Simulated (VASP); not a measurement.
# CuH2F2 (C2/m) in VASP: density of states with PBE

Aim: the density of states of CuH2F2 with PBE.

Program: VASP 6.6.1. These are calculated values, not measurements. Logs are shortened: lines on timing, memory, paths and dates and some standing lists are left out, and cuts for length are marked.

## (1) The crystal as given

It takes space group C2/m (No. 12, monoclinic). The conventional cell has a = 5.598 Å, b = 3.232 Å, c = 4.871 Å, α = 90.00°, β = 90.00°, γ = 90.00°. Around Cu (site symmetry 2/m) lie 6 F at 2.15 Å. Around F (site symmetry m) lie 1 H at 0.98 Å. H (site symmetry m) is surrounded by 1 F at 0.98 Å.

The cell was built by a generator and needn't be a form met in nature.

## (2) Density of states, PBE

The input, POSCAR:

```
CuH2F2
1.0
    3.2318814600      0.0000000000      0.0000000000
   -1.6159412300      2.7988919400      0.0000000000
    0.0000000000      0.0000000000      4.8709436300
Cu F H
1 2 2
Direct
    0.0000000000      0.0000000000      0.0000000000
    0.3333000000      0.6667000000      0.7806000000
    0.6667000000      0.3333000000      0.2194000000
    0.3569000000      0.6431000000      0.5805000000
    0.6431000000      0.3569000000      0.4195000000
```

The input, INCAR.step1:

```
  PREC = Accurate
  ENCUT = 520
  EDIFF = 1E-6
  ISMEAR = -1
  SIGMA = 0.1
  LREAL = F
  LASPH = T
  NELM = 100
  ALGO = Fast
  ISIF = 2
  LWAVE = F
  LCHARG = T
  LMAXMIX = 4
  GGA = PE
  NBANDS = 22
```

The input, KPOINTS.step1:

```
Automatic mesh
0
Gamma
  8 8 5
```

The input, INCAR.step2:

```
  PREC = Accurate
  ENCUT = 520
  EDIFF = 1E-6
  ISMEAR = -5
  SIGMA = 0.1
  LREAL = F
  LASPH = T
  NELM = 100
  ALGO = Fast
  ISIF = 2
  LWAVE = F
  LCHARG = F
  LMAXMIX = 4
  GGA = PE
  LORBIT = 11
  NEDOS = 2001
  ICHARG = 11
```

The input, KPOINTS.step2:

```
Automatic mesh
0
Gamma
  12 12 8
```

Potentials or basis: VASP PAW PBE potentials, release 64 (Cu, F, H).

Command:

```console
> cat potpaw_PBE.64/Cu/POTCAR potpaw_PBE.64/F/POTCAR potpaw_PBE.64/H/POTCAR > POTCAR
> cp INCAR.step1 INCAR
> cp KPOINTS.step1 KPOINTS
> mpirun -np 1 vasp_std > vasp.out
> cp INCAR.step2 INCAR
> cp KPOINTS.step2 KPOINTS
> mpirun -np 1 vasp_std > vasp.out
```

OUTCAR:

```text
PREC = Accurate
   ENCUT = 520
   EDIFF = 1E-6
   ISMEAR = -5
   LREAL = F
   LASPH = T
   NELM = 100
   ISIF = 2
   GGA = PE
   LORBIT = 11
   ICHARG = 11

 ion  position               nearest neighbor table
   1  0.000  0.000  0.000-   2 2.15   3 2.15   3 2.15   2 2.15   3 2.15   2 2.15
   2  0.333  0.667  0.781-   4 0.98   1 2.15   1 2.15   1 2.15
   3  0.667  0.333  0.219-   5 0.98   1 2.15   1 2.15   1 2.15
   4  0.357  0.643  0.581-   2 0.98
   5  0.643  0.357  0.419-   3 0.98

  LATTYP: Found a hexagonal cell.
 ALAT       =     3.2318814600
 C/A-ratio  =     1.5071541733

  Lattice vectors:

 A1 = (   3.2318814600,   0.0000000000,   0.0000000000)
 A2 = (  -1.6159412300,   2.7988919400,   0.0000000000)
 A3 = (   0.0000000000,   0.0000000000,   4.8709436300)

Analysis of symmetry for initial positions (statically):
=====================================================================
 Subroutine PRICEL returns:
 Original cell was already a primitive cell.

 Routine SETGRP: Setting up the symmetry group for a
 hexagonal supercell.

 Subroutine GETGRP returns: Found  4 space group operations
 (whereof  4 operations were pure point group operations)
 out of a pool of 24 trial point group operations.

The static configuration has the point symmetry C_2h.

Analysis of symmetry for dynamics (positions and initial velocities):
=====================================================================
 Subroutine PRICEL returns:
 Original cell was already a primitive cell.

 Routine SETGRP: Setting up the symmetry group for a
 hexagonal supercell.

 Subroutine GETGRP returns: Found  4 space group operations
 (whereof  4 operations were pure point group operations)
 out of a pool of 24 trial point group operations.

The dynamic configuration has the point symmetry C_2h.

 Subroutine INISYM returns: Found  4 space group operations
 (whereof  4 operations are pure point group operations),
 and found     1 'primitive' translations

----------------------------------------------------------------------------------------

                                     Primitive cell

  volume of cell :      44.0610

  direct lattice vectors                    reciprocal lattice vectors
     3.231881460  0.000000000  0.000000000     0.309417289  0.178642179  0.000000000
    -1.615941230  2.798891940  0.000000000     0.000000000  0.357284247  0.000000000
     0.000000000  0.000000000  4.870943630     0.000000000  0.000000000  0.205299030
[... 100 lines left out ...]
   POTIM  = 0.5000    time-step for ionic-motion
   TEBEG  =    0.0;   TEEND  =   0.0 temperature during run
   PSTRESS=    0.0 pullay stress
   NELECT =      27.0000    total number of electrons
   NUPDOWN=      -1.0000    fix difference up-down
   EMIN   =  10.00;   EMAX   =-10.00  energy-range for DOS
   EFERMI =   0.00;   METHOD = LEGACY
   ISMEAR =    -5;   SIGMA  =   0.10  broadening in eV -4-tet -1-fermi 0-gaus
   EFERMI_NEDOS =   21; number of points for ismear=-14 and -15
   IALGO  =     68    algorithm
   IMIX   =      4    mixing-type and parameters
     AMIX     =   0.40;   BMIX     =  1.00
     AMIX_MAG =   1.60;   BMIX_MAG =  1.00
  volume/ion in A,a.u.               =       8.81        59.47
  Fermi-wavevector in a.u.,A,eV,Ry     =   1.390522  2.627706 26.307565  1.933551
  Thomas-Fermi vector in A             =   2.514449
   LORBIT       =     11    0 simple, 1 ext, 2 COOP (PROOUT), +10 PAW based schemes
   GGA     = PE    functional components
   LHFCALC =     F    Hartree Fock is set to
   AEXX    =    0.0000 exact exchange contribution
   IVDW    =     0    specifies the selected vdW correction
   LEPSILON=     F    determine dielectric tensor
   LRPA    =     F    only Hartree local field effects (RPA)
 non-spin polarized calculation
 RMM-DIIS sequential band-by-band and
 Fermi weights with tetrahedron method with Bloechl corrections
  energy-cutoff  :      520.00
  volume of cell :       44.06
 maximum number of plane-waves:      1212

 number of electron      27.0000042 magnetization

 Free energy of the ion-electron system (eV)
  ---------------------------------------------------
  ext. energy  EPLUGINS =         0.00000000
  ---------------------------------------------------
  free energy    TOTEN  =       -15.42919673 eV

  energy without entropy =      -15.42919673  energy(sigma->0) =      -15.42919673

 E-fermi :   4.9220     XC(G=0): -10.0376

 val. band max:        4.8843571134   @ k =   0.3333   0.0000   0.3750
 cond. band min:       4.8955126978   @ k =  -0.0833   0.4167   0.2500
 fundamental gap:      0.0111555844
 Fermi energy:         4.9219943161

 k-point     1 :       0.0000    0.0000    0.0000
  band No.  band energies     occupation
      1     -24.3029      2.00000
      2     -23.8628      2.00000
      3      -8.8910      2.00000
      4      -6.7154      2.00000
      5      -4.3428      2.00000
      6      -4.3211      2.00000
[... 457 lines left out ...]
      4      -7.3151      2.00000
      5      -5.3187      2.00000
      6      -4.6282      2.00000
[... 9 lines left out ...]
     16       8.7366      0.00000
     17      11.2340      0.00000

 [... further k-points ...]
[... 5 lines left out ...]
  --------------------------------------------------------------------------------------
  -------------------------------------------------------------------------------------
  Total        5.7220689      5.6216824      8.1607715     -0.0869400      0.2842277     -0.4922973
  in kB      208.0697789    204.4194553    296.7475507     -3.1613715     10.3352826    -17.9012499
  external PRESSURE =     236.4122616 kB  Pullay stress =       0.0000000 kB

 VOLUME and BASIS-vectors are now :
 -----------------------------------------------------------------------------
  energy-cutoff  :      520.00
  volume of cell :       44.06
      direct lattice vectors                 reciprocal lattice vectors
     3.231881460  0.000000000  0.000000000     0.309417289  0.178642179  0.000000000
    -1.615941230  2.798891940  0.000000000     0.000000000  0.357284247  0.000000000
     0.000000000  0.000000000  4.870943630     0.000000000  0.000000000  0.205299030

 POSITION                                       TOTAL-FORCE (eV/Angst)
 -----------------------------------------------------------------------------------
      0.00000      0.00000      0.00000        -0.000000      0.000000      0.000000
     -0.00016      1.86602      3.80226        -0.276373      0.159564      1.056682
      1.61610      0.93287      1.06869         0.276373     -0.159564     -1.056682
      0.11425      1.79997      2.82758         0.213489     -0.123258     -1.559340
      1.50169      0.99892      2.04336        -0.213489      0.123258      1.559340
 -----------------------------------------------------------------------------------
    total drift:                               -0.000000      0.000000     -0.000000

  FREE ENERGIE OF THE ION-ELECTRON SYSTEM (eV)
  ---------------------------------------------------
  free  energy   TOTEN  =       -15.4291967271 eV

  energy  without entropy=      -15.4291967271  energy(sigma->0) =      -15.42919673

 total charge

# of ion       s       p       d       tot
------------------------------------------
    1        0.222   0.171   9.498   9.890
    2        1.771   4.376   0.000   6.147
    3        1.771   4.376   0.000   6.147
    4        0.524   0.130   0.000   0.653
    5        0.524   0.130   0.000   0.653
--------------------------------------------------
tot          4.812   9.182   9.498  23.491
```

Wall time 2 min (1 thread of Intel Xeon Platinum 8488C (Sapphire Rapids), shared host); peak memory 0.34 GiB.

Results:

| Quantity | Value |
| --- | --- |
| Valence electrons inside the program's atomic spheres | Cu 9.89; F 6.15; H 0.65 |

Levels at points of the mesh, in eV from the Fermi level:
```tsv
k point	band 12	band 13	band 14	band 15	band 16	band 17
(0.00, 0.00, 0.00)	-2.40	-1.71	-1.69	2.90	3.22	9.38
(0.50, 0.00, 0.00)	-1.88	-1.64	0.40	2.42	4.45	6.52
(0.50, 0.50, 0.00)	-1.93	-1.62	1.18	1.58	3.75	6.86
(0.00, 0.00, 0.50)	-1.69	-1.69	-1.67	-0.40	5.61	7.61
(0.50, 0.00, 0.50)	-2.00	-1.65	0.99	2.30	3.83	4.87
(0.50, 0.50, 0.50)	-1.96	-1.64	1.05	1.95	3.88	4.85
```

States per cell in windows of 1 eV (zero at the Fermi level; states under -8 eV left out):
```csv
from (eV),total,Cu1_d,Cu1_s,F2_p,F3_p,Cu1_p,H4_s
-8.0,0.00,0.00,0.00,0.00,0.00,0.00,0.00
-7.0,0.00,0.00,0.00,0.00,0.00,0.00,0.00
-6.0,0.00,0.00,0.00,0.00,0.00,0.00,0.00
-5.0,0.00,0.00,0.00,0.00,0.00,0.00,0.00
-4.0,0.04,0.00,0.01,0.00,0.00,0.00,0.00
-3.0,7.14,6.34,0.03,0.06,0.06,0.01,0.02
-2.0,3.58,3.11,0.02,0.09,0.09,0.01,0.01
-1.0,0.52,0.09,0.02,0.05,0.05,0.01,0.01
0.0,0.84,0.05,0.05,0.07,0.07,0.02,0.03
1.0,0.58,0.01,0.08,0.05,0.05,0.01,0.02
2.0,1.07,0.02,0.19,0.08,0.08,0.03,0.03
3.0,1.24,0.01,0.31,0.12,0.12,0.02,0.03
4.0,1.17,0.02,0.11,0.08,0.08,0.05,0.05
5.0,1.10,0.02,0.04,0.05,0.05,0.12,0.03
6.0,0.69,0.02,0.01,0.03,0.03,0.09,0.03
7.0,0.24,0.01,0.00,0.01,0.01,0.02,0.02
```

Caveat: an odd number of electrons without spin polarisation forces a metal; a magnetic or distorted state may lie lower; the run has no spin polarisation; semilocal functionals often make such compounds metallic where correlation or magnetic order opens a gap, which also shifts bond lengths; tetrahedron occupations give inexact forces and stress in metals.
